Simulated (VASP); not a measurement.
# K3TeCl (antiperovskite type (invented)) in VASP: notebook

The runs below take K3TeCl (antiperovskite type (invented)) through single point, with PBE.

All numbers are computed with VASP 6.6.1; they aren't measurements. Logs are shortened: lines on timing, memory, paths and dates and some standing lists are left out, and cuts for length are marked.

### 1 The cell of the first run

Symmetry: Pm-3m, No. 221, cubic system. Conventional cell: a = 6.582 Å, b = 6.582 Å, c = 6.582 Å, α = 90.00°, β = 90.00°, γ = 90.00°. Within 4.3 Å of Te (site symmetry m-3m) lie 6 K at 3.29 Å. Within 4.3 Å of K (site symmetry 4/mmm) lie 2 Te at 3.29 Å.

### 2 Single point, PBE

File INCAR:

```
PREC = Accurate
ENCUT = 520
EDIFF = 1E-6
ISMEAR = 0
SIGMA = 0.01
LREAL = F
LASPH = T
NELM = 60
ALGO = Normal
ISIF = 2
LWAVE = F
LCHARG = F
GGA = PE
NBANDS = 28
```

File KPOINTS:

```
Automatic mesh
0
Gamma
  4 4 4
```

File POSCAR:

```
K3TeCl
1.0
    6.5823076570      0.0000000000      0.0000000000
    0.0000000000      6.5823076570      0.0000000000
    0.0000000000      0.0000000000      6.5823076570
Cl Te K
1 1 3
Direct
    0.0000000000      0.0000000000      0.0000000000
    0.5000000000      0.5000000000      0.5000000000
    0.5000000000      0.5000000000      0.0000000000
    0.5000000000      0.0000000000      0.5000000000
    0.0000000000      0.5000000000      0.5000000000
```

Potentials or basis: VASP PAW PBE potentials, release 64 (Cl, Te, K_sv).

The run is started by

```console
$ cat potpaw_PBE.64/Cl/POTCAR potpaw_PBE.64/Te/POTCAR potpaw_PBE.64/K_sv/POTCAR > POTCAR
$ mpirun -np 1 vasp_std > vasp.out
```

OUTCAR:

```text
PREC = Accurate
   ENCUT = 520
   EDIFF = 1E-6
   ISMEAR = 0
   LREAL = F
   LASPH = T
   NELM = 60
   ISIF = 2
   GGA = PE

 ion  position               nearest neighbor table
   1  0.000  0.000  0.000-
   2  0.500  0.500  0.500-   3 3.29   4 3.29   5 3.29   3 3.29   4 3.29   5 3.29
   3  0.500  0.500  0.000-   2 3.29   2 3.29
   4  0.500  0.000  0.500-   2 3.29   2 3.29
   5  0.000  0.500  0.500-   2 3.29   2 3.29

  LATTYP: Found a simple cubic cell.
 ALAT       =     6.5823076570

  Lattice vectors:

 A1 = (   6.5823076570,   0.0000000000,   0.0000000000)
 A2 = (   0.0000000000,   6.5823076570,   0.0000000000)
 A3 = (   0.0000000000,   0.0000000000,   6.5823076570)

Analysis of symmetry for initial positions (statically):
=====================================================================
 Subroutine PRICEL returns:
 Original cell was already a primitive cell.

 Routine SETGRP: Setting up the symmetry group for a
 simple cubic supercell.

 Subroutine GETGRP returns: Found 48 space group operations
 (whereof 48 operations were pure point group operations)
 out of a pool of 48 trial point group operations.

The static configuration has the point symmetry O_h .

Analysis of symmetry for dynamics (positions and initial velocities):
=====================================================================
 Subroutine PRICEL returns:
 Original cell was already a primitive cell.

 Routine SETGRP: Setting up the symmetry group for a
 simple cubic supercell.

 Subroutine GETGRP returns: Found 48 space group operations
 (whereof 48 operations were pure point group operations)
 out of a pool of 48 trial point group operations.

The dynamic configuration has the point symmetry O_h .

 Subroutine INISYM returns: Found 48 space group operations
 (whereof 48 operations are pure point group operations),
 and found     1 'primitive' translations

----------------------------------------------------------------------------------------

                                     Primitive cell

  volume of cell :     285.1902

  direct lattice vectors                    reciprocal lattice vectors
     6.582307657  0.000000000  0.000000000     0.151922404  0.000000000  0.000000000
     0.000000000  6.582307657  0.000000000     0.000000000  0.151922404  0.000000000
     0.000000000  0.000000000  6.582307657     0.000000000  0.000000000  0.151922404

  length of vectors
     6.582307657  6.582307657  6.582307657     0.151922404  0.151922404  0.151922404

  position of ions in fractional coordinates (direct lattice)
     0.000000000  0.000000000  0.000000000
     0.500000000  0.500000000  0.500000000
     0.500000000  0.500000000  0.000000000
     0.500000000  0.000000000  0.500000000
     0.000000000  0.500000000  0.500000000

  ion indices of the primitive-cell ions
   primitive index   ion index
                 1           1
                 2           2
                 3           3
                 4           4
                 5           5

----------------------------------------------------------------------------------------

 KPOINTS: Automatic mesh

Automatic generation of k-mesh.
 Grid dimensions read from file:
 generate k-points for:    4    4    4

 Generating k-lattice:

  Cartesian coordinates                     Fractional coordinates (reciprocal lattice)
     0.037980601  0.000000000  0.000000000     0.250000000  0.000000000  0.000000000
     0.000000000  0.037980601  0.000000000     0.000000000  0.250000000  0.000000000
     0.000000000  0.000000000  0.037980601     0.000000000  0.000000000  0.250000000

  Length of vectors
     0.037980601  0.037980601  0.037980601

  Shift w.r.t. Gamma in fractional coordinates (k-lattice)
     0.000000000  0.000000000  0.000000000

 Subroutine IBZKPT returns following result:
 ===========================================

 Found     10 irreducible k-points:

 Following reciprocal coordinates:
            Coordinates               Weight
  0.000000  0.000000  0.000000      1.000000
  0.250000  0.000000  0.000000      6.000000
  0.500000  0.000000  0.000000      3.000000
  0.250000  0.250000  0.000000     12.000000
  0.500000  0.250000  0.000000     12.000000
  0.500000  0.500000  0.000000      3.000000
  0.250000  0.250000  0.250000      8.000000
  0.500000  0.250000  0.250000     12.000000
  0.500000  0.500000  0.250000      6.000000
  0.500000  0.500000  0.500000      1.000000
   k-points           NKPTS =     10   k-points in BZ     NKDIM =     10   number of bands    NBANDS=     28
   number of dos      NEDOS =    301   number of ions     NIONS =      5
   total plane-waves  NPLWV = 125000
   dimension x,y,z NGX =    50 NGY =   50 NGZ =   50
   dimension x,y,z NGXF=   100 NGYF=  100 NGZF=  100
   ions per type =               1   1   3
   NGX,Y,Z   is equivalent  to a cutoff of  12.63, 12.63, 12.63 a.u.
   NGXF,Y,Z  is equivalent  to a cutoff of  25.26, 25.26, 25.26 a.u.
 SYSTEM =  unknown system
   PREC   = accura    normal or accurate (medium, high low for compatibility)
   ISTART =      0    job   : 0-new  1-cont  2-samecut
   ICHARG =      2    charge: 1-file 2-atom 10-const
   ISPIN  =      1    spin polarized calculation?
   LNONCOLLINEAR =      F non collinear calculations
   LSORBIT =      F    spin-orbit coupling
   LASPH  =      T    aspherical Exc in radial PAW
   ENCUT  =  520.0 eV  38.22 Ry    6.18 a.u.  12.24 12.24 12.24*2*pi/ulx,y,z
   NELM   =     60;   NELMIN=  2; NELMDL= -5     # of ELM steps
   EDIFF  = 0.1E-05   stopping-criterion for ELM
   LREAL  =      F    real-space projection
   EDIFFG = 0.1E-04   stopping-criterion for IOM
   NSW    =      0    number of steps for IOM
   IBRION =     -1    ionic relax: 0-MD 1-quasi-New 2-CG
   NFREE  =      0    steps in history (QN), initial steepest desc. (CG)
   ISIF   =      2    stress and relaxation
   ISYM   =      2    0-nonsym 1-usesym 2-fastsym
   POTIM  = 0.5000    time-step for ionic-motion
   TEBEG  =    0.0;   TEEND  =   0.0 temperature during run
   PSTRESS=    0.0 pullay stress
   NELECT =      40.0000    total number of electrons
   NUPDOWN=      -1.0000    fix difference up-down
   EMIN   =  10.00;   EMAX   =-10.00  energy-range for DOS
   EFERMI =   0.00;   METHOD = LEGACY
   ISMEAR =     0;   SIGMA  =   0.01  broadening in eV -4-tet -1-fermi 0-gaus
   EFERMI_NEDOS =   21; number of points for ismear=-14 and -15
   IALGO  =     38    algorithm
   IMIX   =      4    mixing-type and parameters
     AMIX     =   0.40;   BMIX     =  1.00
     AMIX_MAG =   1.60;   BMIX_MAG =  1.00
  volume/ion in A,a.u.               =      57.04       384.91
  Fermi-wavevector in a.u.,A,eV,Ry     =   0.850583  1.607369  9.843696  0.723491
  Thomas-Fermi vector in A             =   1.966583
   LORBIT       =      0    0 simple, 1 ext, 2 COOP (PROOUT), +10 PAW based schemes
   GGA     = PE    functional components
   LHFCALC =     F    Hartree Fock is set to
   AEXX    =    0.0000 exact exchange contribution
   IVDW    =     0    specifies the selected vdW correction
   LEPSILON=     F    determine dielectric tensor
   LRPA    =     F    only Hartree local field effects (RPA)
 non-spin polarized calculation
 Gauss-broadening in eV      SIGMA  =   0.01
  energy-cutoff  :      520.00
  volume of cell :      285.19
 maximum number of plane-waves:      7712
 NGX is ok and might be reduce to    50
   NGX = 25   NGY = 25   NGZ = 25

 number of electron      39.9999985 magnetization

 Free energy of the ion-electron system (eV)
  ---------------------------------------------------
  ext. energy  EPLUGINS =         0.00000000
  ---------------------------------------------------
  free energy    TOTEN  =       -13.61170292 eV

  energy without entropy =      -13.61170292  energy(sigma->0) =      -13.61170292

 E-fermi :  -1.2648     XC(G=0):  -5.6945

 val. band max:       -1.3297936606   @ k =   0.0000   0.0000   0.0000
 cond. band min:       0.6661529309   @ k =   0.0000   0.0000   0.0000
 fundamental gap:      1.9959465915
 Fermi energy:        -1.2647521012

 k-point     1 :       0.0000    0.0000    0.0000
  band No.  band energies     occupation
      1     -31.3320      2.00000
      2     -31.3269      2.00000
      3     -31.3269      2.00000
      4     -14.8766      2.00000
      5     -14.8766      2.00000
      6     -14.8766      2.00000
[... 20 lines left out ...]
     27       5.1352      0.00000
     28       5.1352      0.00000

 k-point     2 :       0.2500    0.0000    0.0000
  band No.  band energies     occupation
      1     -31.3313      2.00000
      2     -31.3276      2.00000
      3     -31.3269      2.00000
      4     -14.8742      2.00000
      5     -14.8737      2.00000
      6     -14.8737      2.00000
[... 20 lines left out ...]
     27       4.5189      0.00000
     28       4.9445      0.00000

 k-point     3 :       0.5000    0.0000    0.0000
  band No.  band energies     occupation
      1     -31.3303      2.00000
      2     -31.3286      2.00000
      3     -31.3269      2.00000
      4     -14.8711      2.00000
      5     -14.8694      2.00000
      6     -14.8694      2.00000
[... 20 lines left out ...]
     27       4.0373      0.00000
     28       4.5795      0.00000

 k-point     4 :       0.2500    0.2500    0.0000
  band No.  band energies     occupation
      1     -31.3308      2.00000
      2     -31.3278      2.00000
      3     -31.3273      2.00000
      4     -14.8796      2.00000
      5     -14.8712      2.00000
      6     -14.8689      2.00000
[... 20 lines left out ...]
     27       4.2257      0.00000
     28       4.8374      0.00000

 k-point     5 :       0.5000    0.2500    0.0000
  band No.  band energies     occupation
      1     -31.3298      2.00000
      2     -31.3286      2.00000
      3     -31.3274      2.00000
      4     -14.8811      2.00000
      5     -14.8684      2.00000
      6     -14.8675      2.00000
[... 20 lines left out ...]
     27       4.1245      0.00000
     28       4.5960      0.00000

 k-point     6 :       0.5000    0.5000    0.0000
  band No.  band energies     occupation
      1     -31.3286      2.00000
      2     -31.3286      2.00000
      3     -31.3286      2.00000
      4     -14.8868      2.00000
      5     -14.8663      2.00000
      6     -14.8663      2.00000
[... 20 lines left out ...]
     27       4.6892      0.00000
     28       4.6910      0.00000

 k-point     7 :       0.2500    0.2500    0.2500
  band No.  band energies     occupation
      1     -31.3303      2.00000
      2     -31.3278      2.00000
      3     -31.3278      2.00000
      4     -14.8819      2.00000
      5     -14.8757      2.00000
      6     -14.8757      2.00000
[... 20 lines left out ...]
     27       4.6931      0.00000
     28       4.7111      0.00000

 k-point     8 :       0.5000    0.2500    0.2500
  band No.  band energies     occupation
      1     -31.3294      2.00000
      2     -31.3286      2.00000
      3     -31.3278      2.00000
      4     -14.8818      2.00000
      5     -14.8792      2.00000
      6     -14.8779      2.00000
[... 20 lines left out ...]
     27       4.4049      0.00000
     28       4.4106      0.00000

 k-point     9 :       0.5000    0.5000    0.2500
  band No.  band energies     occupation
      1     -31.3286      2.00000
      2     -31.3286      2.00000
      3     -31.3286      2.00000
      4     -14.8865      2.00000
      5     -14.8802      2.00000
      6     -14.8802      2.00000
[... 20 lines left out ...]
     27       4.0432      0.00000
     28       4.8068      0.00000

 k-point    10 :       0.5000    0.5000    0.5000
  band No.  band energies     occupation
      1     -31.3286      2.00000
      2     -31.3286      2.00000
      3     -31.3286      2.00000
      4     -14.8867      2.00000
      5     -14.8862      2.00000
      6     -14.8862      2.00000
[... 20 lines left out ...]
     27       3.5018      0.00000
     28       5.0534      0.00000

------------------------ aborting loop because EDIFF is reached ----------------------------------------

  FORCE on cell =-STRESS in cart. coord.  units (eV):
  Direction    XX          YY          ZZ          XY          YZ          ZX
  --------------------------------------------------------------------------------------
  -------------------------------------------------------------------------------------
  Total        0.0112148      0.0112148      0.0112148      0.0000000     -0.0000000     -0.0000000
  in kB        0.0630041      0.0630041      0.0630041      0.0000000     -0.0000000     -0.0000000
  external PRESSURE =       0.0630041 kB  Pullay stress =       0.0000000 kB

 VOLUME and BASIS-vectors are now :
 -----------------------------------------------------------------------------
  energy-cutoff  :      520.00
  volume of cell :      285.19
      direct lattice vectors                 reciprocal lattice vectors
     6.582307657  0.000000000  0.000000000     0.151922404  0.000000000  0.000000000
     0.000000000  6.582307657  0.000000000     0.000000000  0.151922404  0.000000000
     0.000000000  0.000000000  6.582307657     0.000000000  0.000000000  0.151922404

 POSITION                                       TOTAL-FORCE (eV/Angst)
 -----------------------------------------------------------------------------------
      0.00000      0.00000      0.00000         0.000000      0.000000      0.000000
      3.29115      3.29115      3.29115         0.000000      0.000000      0.000000
      3.29115      3.29115      0.00000         0.000000      0.000000      0.000000
      3.29115      0.00000      3.29115         0.000000      0.000000      0.000000
      0.00000      3.29115      3.29115         0.000000      0.000000      0.000000
 -----------------------------------------------------------------------------------
    total drift:                                0.000000     -0.000000      0.000000

  FREE ENERGIE OF THE ION-ELECTRON SYSTEM (eV)
  ---------------------------------------------------
  free  energy   TOTEN  =       -13.6117029167 eV

  energy  without entropy=      -13.6117029167  energy(sigma->0) =      -13.61170292
```

Wall time 83 s (1 thread of Intel Xeon Platinum 8488C (Sapphire Rapids), shared host); peak memory 0.36 GiB.

What came out:

| Property | Result |
| --- | --- |
| Free energy | -13.6117 eV |
| Pressure | 0.0 GPa |
| Band gap on the k mesh | 2.00 eV, direct |

Levels at points of the mesh, in eV from the valence-band top:
| k point | band 16 | band 17 | band 18 | band 19 | band 20 | band 21 | band 22 | band 23 | band 24 | band 25 |
| --- | --- | --- | --- | --- | --- | --- | --- | --- | --- | --- |
| (0.00, 0.00, 0.00) | -0.94 | -0.94 | 0.00 | 0.00 | 0.00 | 2.00 | 4.08 | 4.08 | 4.63 | 4.63 |
| (0.50, 0.00, 0.00) | -0.92 | -0.92 | -0.65 | -0.06 | -0.06 | 3.17 | 3.40 | 4.78 | 4.78 | 4.83 |
| (0.50, 0.50, 0.00) | -1.07 | -0.92 | -0.55 | -0.55 | -0.10 | 3.63 | 4.00 | 4.34 | 4.34 | 4.82 |
| (0.50, 0.50, 0.50) | -0.97 | -0.97 | -0.68 | -0.68 | -0.68 | 4.39 | 4.39 | 4.39 | 4.67 | 4.83 |

Caveat: spin-orbit coupling is left out, which moves the levels of the heavy elements. A k mesh can miss the band edges.

### 3 Single point, PBE (strain trig of -0.005)

File INCAR:

```
SYSTEM = K3TeCl
  ALGO = Normal
  EDIFF = 1E-6
  ENCUT = 520
  GGA = PE
  ISIF = 2
  ISMEAR = 0
  LASPH = .True.
  LCHARG = .False.
  LREAL = .False.
  LWAVE = .False.
  NBANDS = 28
  NELM = 80
  PREC = Accurate
  SIGMA = 0.01
```

File KPOINTS:

```
k-points
0
Gamma
  4 4 4
  0 0 0
```

POSCAR, as its differences from that of step 2:

```diff
@@ -2,5 +2,5 @@
 1.0
-    6.5823076570      0.0000000000      0.0000000000
-    0.0000000000      6.5823076570      0.0000000000
-    0.0000000000      0.0000000000      6.5823076570
+    6.5823076570     -0.0329115383     -0.0329115383
+   -0.0329115383      6.5823076570     -0.0329115383
+   -0.0329115383     -0.0329115383      6.5823076570
 Cl Te K
```

Potentials or basis: VASP PAW PBE potentials, release 64 (Cl, Te, K_sv).

The run is started by

```console
$ cat potpaw_PBE.64/Cl/POTCAR potpaw_PBE.64/Te/POTCAR potpaw_PBE.64/K_sv/POTCAR > POTCAR
$ mpirun -np 1 vasp_std > vasp.out
```

Run time: 99 s. Hardware: 1 thread of Intel Xeon Platinum 8488C (Sapphire Rapids), shared host; peak memory 0.38 GiB.

Results (log left out):

- Free energy: -13.6113 eV
- Pressure: 0.0 GPa
- Band gap on the k mesh: 1.99 eV, direct

Levels at points of the mesh, in eV from the valence-band top:
```csv
k point,band 18,band 19,band 20,band 21,band 22,band 23
"(0.00, 0.00, 0.00)",-0.01,-0.01,0.00,1.99,4.07,4.07
"(0.50, 0.00, 0.00)",-0.66,-0.08,-0.07,3.16,3.39,4.75
"(0.50, 0.50, 0.00)",-0.57,-0.55,-0.11,3.62,3.99,4.31
"(0.50, 0.50, 0.50)",-0.70,-0.70,-0.67,4.35,4.35,4.42
```

Caveat: the cell differs from its parent crystal (strain trig of -0.005); spin-orbit coupling is left out, which moves the levels of the heavy elements. A k mesh can miss the band edges.
